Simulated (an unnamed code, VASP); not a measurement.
# SnTe (honeycomb SnTe, 4 layers): VASP beside the unnamed code, part 2 of 2

Aim: how closely do two programs agree when they are given the same cell, functional and k mesh? Of the first pair: The structure shown is the start of the unnamed-code relaxation below; VASP solves that cell, so the two are compared at the walk's first step.

VASP 6.6.1 and the unnamed code.

So far: Set-up; the unnamed code: relaxation, PBE with D3(BJ); VASP: single point, PBE with D3(BJ), start cell, pair 1.

## 3. VASP: single point, PBE with D3(BJ), start cell, pair 1 (continued)

Level of this step: PBE with D3(BJ); plane waves and PAW (Te, Sn_d) (VASP).

Numbers of over 12 decimals in the logs are rounded to 6 here.

OUTCAR, selected parts (step 3):

```text
ion  position               nearest neighbor table
   1  0.667  0.333  0.372-   5 2.95   5 2.95   5 2.95
   2  0.000  0.000  0.449-   6 2.95   6 2.95   6 2.95
   3  0.333  0.667  0.525-   7 2.95   7 2.95   7 2.95
   4  0.667  0.333  0.601-   8 2.95   8 2.95   8 2.95
   5  0.333  0.667  0.399-   1 2.95   1 2.95   1 2.95
   6  0.667  0.333  0.475-   2 2.95   2 2.95   2 2.95
   7  0.000  0.000  0.551-   3 2.95   3 2.95   3 2.95
   8  0.333  0.667  0.628-   4 2.95   4 2.95   4 2.95

  LATTYP: Found a hexagonal cell.
 ALAT       =     4.1800000000
 C/A-ratio  =    15.1698564593

 Subroutine GETGRP returns: Found  6 space group operations
 (whereof  6 operations were pure point group operations)

The static configuration has the point symmetry C_3v.

 Found     19 irreducible k-points:

   k-points           NKPTS =     19   k-points in BZ     NKDIM =     19   number of bands    NBANDS=     49

   dimension x,y,z NGX =    28 NGY =   28 NGZ =  420
   dimension x,y,z NGXF=    56 NGYF=   56 NGZF=  840

   ENCUT  =  400.0 eV  29.40 Ry    5.42 a.u.   6.82  6.82103.41*2*pi/ulx,y,z

   NELECT =      80.0000    total number of electrons

 k-points in reciprocal lattice and weights: Automatic mesh
   0.00000000  0.00000000  0.00000000       0.007
   0.08333333  0.00000000  0.00000000       0.042
   0.16666667 -0.00000000  0.00000000       0.042
   0.25000000  0.00000000  0.00000000       0.042
   0.33333333  0.00000000  0.00000000       0.042
   0.41666667  0.00000000  0.00000000       0.042
   0.50000000  0.00000000  0.00000000       0.021
   0.08333333  0.08333333  0.00000000       0.042
   0.16666667  0.08333333  0.00000000       0.083
[...]
0.33333333  0.25000000  0.00000000       0.083
   0.33333333  0.33333333  0.00000000       0.014

 dipolmoment           0.000000      0.000000     -0.107549 electrons x Angstroem

 average (electrostatic) potential at core
       1 -95.4939       2 -95.8901       3 -96.0482       4 -96.3496       5-108.2402
       6-108.5811       7-108.7490       8-109.0200

 E-fermi :  -1.2327

 k-point     1 :       0.0000    0.0000    0.0000
  band No.  band energies     occupation
    ...
     36      -2.3987      1.99998
     37      -2.1335      1.99975
     38      -1.9884      1.99896
     39      -1.9884      1.99896
     40      -1.2294      0.98339
     41      -0.7525      0.01628
     42       0.1115      0.00000
     43       0.4394      0.00000
     44       0.7833      0.00000
     45       0.8075      0.00000
    ...

 k-point     2 :       0.0833    0.0000    0.0000
  band No.  band energies     occupation
    ...
     36      -2.5424      2.00000
     37      -2.5068      1.99999
     38      -2.0976      1.99965
     39      -1.8948      1.99734
     40      -1.1457      0.59051
     41      -0.4139      0.00056
     42       0.2295      0.00000
     43       0.5155      0.00000
     44       0.8108      0.00000
     45       0.8880      0.00000
    ...

 k-point     3 :       0.1667   -0.0000    0.0000
  band No.  band energies     occupation
    ...
     36      -2.7695      2.00000
     37      -2.6195      2.00000
     38      -2.3620      1.99998
     39      -1.9796      1.99886
     40      -1.4102      1.70998
     41      -0.4205      0.00059
     42       0.0826      0.00000
     43       0.3505      0.00000
     44       0.6968      0.00000
     45       1.0456      0.00000
    ...

 Edisp (eV)   -2.60147

  Total       0.17158     0.17158    -1.99348     0.00000     0.00000     0.00000
  in kB       0.28650     0.28650    -3.32875     0.00000     0.00000     0.00000
  external pressure =       -0.92 kB  Pullay stress =        0.00 kB

  energy-cutoff  :      400.00
  volume of cell :      959.49
      direct lattice vectors                 reciprocal lattice vectors
     4.180000000  0.000000000  0.000000000     0.239234450  0.138122081  0.000000000
    -2.090000000  3.619986000  0.000000000     0.000000000  0.276244162  0.000000000
     0.000000000  0.000000000 63.410000000     0.000000000  0.000000000  0.015770383

 POSITION                                       TOTAL-FORCE (eV/Angst)
 -----------------------------------------------------------------------------------
      2.09000      1.20666     23.60000         0.000000      0.000000      0.097971
      0.00000      0.00000     28.44000         0.000000      0.000000     -0.097716
     -0.00000      2.41332     33.28000        -0.000000     -0.000000     -0.159060
      2.09000      1.20666     38.12000        -0.000000      0.000000     -0.177975
     -0.00000      2.41332     25.29000        -0.000000      0.000000      0.077810
      2.09000      1.20666     30.13000         0.000000     -0.000000      0.109103
      0.00000      0.00000     34.97000         0.000000      0.000000      0.126503
     -0.00000      2.41332     39.81000        -0.000000      0.000000      0.023365
 -----------------------------------------------------------------------------------
    total drift:                               -0.000000     -0.000005     -0.002891

  FREE ENERGIE OF THE ION-ELECTRON SYSTEM (eV)
  ---------------------------------------------------
  free  energy   TOTEN  =       -31.9835298733 eV

  energy  without entropy=      -31.9345626800  energy(sigma->0) =      -31.95904628

 vacuum level on the upper side and lower side of the slab         2.245         3.531

 total charge
# of ion       s       p       d       tot
------------------------------------------
    1        1.390   1.958   0.023   3.370
    2        1.391   1.954   0.026   3.372
    3        1.390   1.959   0.026   3.375
    4        1.392   1.951   0.027   3.370
    5        1.326   0.838   9.969  12.133
    6        1.333   0.831   9.970  12.133
    7        1.333   0.831   9.970  12.135
    8        1.320   0.851   9.966  12.136
--------------------------------------------------
tot         10.875  11.174  39.975  62.025

[... 3 further parts left out ...]
```

## 4. Differences

Known differences besides the potentials themselves: the unnamed code cuts the interaction across the vacuum, VASP repeats the sheet with a dipole correction (LDIPOL); the data sets hold 120 valence electrons in the unnamed code (on its default PAW (the set named soft_2) files) and 80 in VASP; the cutoff is 420 eV in the unnamed code and 400 eV in VASP. Total energies have different zeros and are not compared.

Forces (eV/Å; atoms numbered as in POSCAR):

```tsv
atom	unnamed code x, y, z	VASP x, y, z
Te1	0.000, 0.000, 0.123	0.000, 0.000, 0.098
Te2	0.000, 0.000, -0.072	0.000, 0.000, -0.098
Te3	0.000, 0.000, -0.133	0.000, 0.000, -0.159
Te4	0.000, 0.000, -0.149	0.000, 0.000, -0.178
Sn5	0.000, 0.000, 0.049	0.000, 0.000, 0.078
Sn6	0.000, 0.000, 0.082	0.000, 0.000, 0.109
Sn7	0.000, 0.000, 0.102	0.000, 0.000, 0.127
Sn8	0.000, 0.000, -0.003	0.000, 0.000, 0.023
```

The forces differ by 15 meV/Å r.m.s., which is 22.7 % of the r.m.s. force of 0.068 eV/Å (both taken over all components). Where the cell holds vacuum, a pressure given here is an average over it and none of the material.

## 5. The unnamed code: relaxation, PBE with D3(BJ)

This run makes the geometry at which the two programs are then compared.

The structure compared here is the end of the unnamed-code relaxation.

This is the run of step 2 again, met here at its other cell.

## 6. VASP: single point, PBE with D3(BJ), relaxed cell, pair 2

The same cell, functional, mesh and smearing now go to VASP, with its own data sets.

File INCAR:

```
SYSTEM = SnTe
PREC = Accurate
ENCUT = 400
EDIFF = 1E-06
NELM = 120
ISMEAR = -1
SIGMA = 0.1
LREAL = .FALSE.
ALGO = Normal
GGA = PE
IVDW = 12
NBANDS = 49
LORBIT = 11
LWAVE = .FALSE.
LCHARG = .FALSE.
ISIF = 2
LDIPOL = .TRUE.
IDIPOL = 3
DIPOL = 0.5 0.5 0.5
LVHAR = .TRUE.
LASPH = .TRUE.
GGA_COMPAT = .FALSE.
NELMDL = -8
KPAR = 2
```

File POSCAR:

```
SnTe
1.0
    4.3093191933      0.0000000000      0.0000000000
   -2.1546595966      3.7319798944      0.0000000000
    0.0000000000      0.0000000000     63.4099999984
Te Sn
4 4
Direct
    0.6666666667      0.3333333333      0.3946134210
    0.0000000000      0.0000000000      0.4560909407
    0.3333333333      0.6666666667      0.5176779741
    0.6666666667      0.3333333333      0.5799808694
    0.3333333333      0.6666666667      0.4197124030
    0.6666666667      0.3333333333      0.4818661550
    0.0000000000      0.0000000000      0.5436421290
    0.3333333333      0.6666666667      0.6064161078
```

File KPOINTS:

```
Automatic mesh
0
Gamma
12 12 1
0 0 0
```

The projector-augmented-wave data sets are Te and Sn_d (PBE family, release 64).

Command:

```bash
> mpirun -np 2 vasp_std
```

What it wrote:

```text
[banner, memory and clock lines left out]
running    2 mpi-ranks, on    1 nodes
[...]
LDA part: xc-table for (Slater+PW92), standard interpolation
 [... a notice as in an earlier step ...]

 POSCAR, INCAR and KPOINTS ok, starting setup
[...]
entering main loop
       N       E                     dE             d eps       ncg     rms          rms(c)
DAV:   1     0.546543228247E+03    0.54654E+03   -0.29848E+04  2366   0.106E+03
DAV:   2     0.280690909140E+02   -0.51847E+03   -0.50944E+03  2317   0.267E+02
DAV:   3    -0.272150271858E+02   -0.55284E+02   -0.54281E+02  2257   0.108E+02
DAV:   4    -0.298186665664E+02   -0.26036E+01   -0.25851E+01  2329   0.263E+01
[...]
DAV:  41    -0.295132968641E+02   -0.21361E-05   -0.87166E-08  1275   0.126E-03    0.311E-03
DAV:  42    -0.295132978816E+02   -0.10175E-05   -0.27937E-08  1204   0.781E-04    0.274E-03
DAV:  43    -0.295132983736E+02   -0.49196E-06   -0.46457E-09  1006   0.566E-04
   1 F= -.32251270E+02 E0= -.32215761E+02  d E =-.710186E-01
```

Parts of OUTCAR (step 6):

```text
 Edisp (eV)   -2.73797

  Total      -0.00699    -0.00699    -0.01936    -0.00000    -0.00000    -0.00000
  in kB      -0.01099    -0.01099    -0.03042    -0.00000    -0.00000    -0.00000
  external pressure =       -0.02 kB  Pullay stress =        0.00 kB

 POSITION                                       TOTAL-FORCE (eV/Angst)
 -----------------------------------------------------------------------------------
      2.15466      1.24399     25.02244        -0.000000      0.000000     -0.018617
      0.00000      0.00000     28.92073        -0.000000     -0.000000     -0.018206
     -0.00000      2.48799     32.82596        -0.000000     -0.000000     -0.015601
      2.15466      1.24399     36.77659        -0.000000     -0.000000     -0.018547
     -0.00000      2.48799     26.61396        -0.000000      0.000000      0.024319
      2.15466      1.24399     30.55513        -0.000000     -0.000000      0.019854
      0.00000      0.00000     34.47235        -0.000000     -0.000000      0.014412
     -0.00000      2.48799     38.45285         0.000000     -0.000000      0.012386
 -----------------------------------------------------------------------------------
    total drift:                                0.000001     -0.000001     -0.000086

  FREE ENERGIE OF THE ION-ELECTRON SYSTEM (eV)
  ---------------------------------------------------
  free  energy   TOTEN  =       -32.2512701233 eV

  energy  without entropy=      -32.1802515044  energy(sigma->0) =      -32.21576081

[... 1 part as in an earlier step ...]

[... 2 further parts left out ...]
[key lines of the parts left out:]
E-fermi :  -1.4136
```

## 7. Differences

What differs besides the data sets and the points named for the pairs above, as far as they apply: the data sets hold 120 valence electrons in the unnamed code (on its default PAW (the set named soft_2) files) and 80 in VASP. Total energies have different zeros and are not compared.

The largest component of a force difference here is 22 meV/Å. Where the cell holds vacuum, a pressure given here is an average over it and none of the material.

## 8. What came out

| Quantity | Value |
| --- | --- |
| r.m.s. force difference (single point, PBE with D3(BJ), start cell, pair 1) | 15 meV/Å |
| r.m.s. force difference (single point, PBE with D3(BJ), relaxed cell, pair 2) | 10 meV/Å |

**Reading.** The r.m.s. force difference is 15 meV/Å (single point, PBE with D3(BJ), start cell, pair 1), beyond the 12 meV/Å picked in this series as the mark of a large difference. The data sets hold unlike numbers of valence electrons (120 in the unnamed code and 80 in VASP), so part of the differences may come from the potentials. What causes the difference of the single point, PBE with D3(BJ), start cell, pair 1 pair stays open here. How closely two codes agree says nothing of how well the functional describes the real material.

[Lines on the potential files, build, host, timing and source positions are cut from VASP's logs without a mark.]

[Logs are printed without paths, hosts, clocks, repeated set-up lines and the standing remarks that a program may print on its own settings, such as how far it seeks lower states.]

[Hosts, paths, dates, database ids (printed as entryN), source tags and the programs' standing remarks are cut or masked in the printed files.]

[VASP runs that did not converge can be left out without a line of their own.]
